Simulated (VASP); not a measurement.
Here is a VASP 6.6.1 calculation.

The input INCAR:

```
SYSTEM = MgBr2
PREC = Accurate ; ENCUT = 520
EDIFF = 1E-7 ; ISMEAR = 0
SIGMA = 0.1 ; LREAL = .FALSE.
LASPH = .TRUE. ; NELM = 100
ALGO = Fast ; ISIF = 2
LWAVE = .FALSE. ; LCHARG = .FALSE.
LDIPOL = .TRUE. ; IDIPOL = 3
DIPOL = 0.5 0.5 0.500 ; GGA = PE
IVDW = 12 ; NBANDS = 15
```

KPOINTS

```
regular mesh
0
G
  6 6 1
  0 0 0
```

File POSCAR:

```
MgBr2
1.0
    3.3788669600      0.0000000000      0.0000000000
   -1.6894334800      2.9261846234      0.0000000000
    0.0000000000      0.0000000000     32.0000000000
Mg Br
1 2
Direct
    0.0000000000      0.0000000000      0.5000000000
    0.3333333333      0.6666666667      0.5495649053
    0.3333333333      0.6666666667      0.4504350947
```

Potentials or basis: VASP PAW PBE potentials, release 64 (Mg, Br).

Command:

```sh
$ cat potpaw_PBE.64/Mg/POTCAR potpaw_PBE.64/Br/POTCAR > POTCAR
$ mpirun -np 1 vasp_std > vasp.out
```

Q: Estimate the dispersion energy per atom.

A: -0.248 eV.

Q: What does it give for the band gap on the k mesh?

A: 3.84 eV, indirect (least direct gap 4.42 eV).

Q: Predict the largest force.

A: 1.574 eV/Å.

Forces in eV/Å, atoms in the order of the input:
```
Mg   0.000  0.000  0.000
Br   0.000  0.000  1.574
Br   0.000  0.000 -1.574
```

As with any semilocal functional, this PBE gap is likely too small.

The PBE+D3(BJ) single point behind this (3 atoms in its input) took 65 s (wall time) on one MPI rank of Intel Xeon 6975P-C (Granite Rapids). The host was shared, so the time is rough.
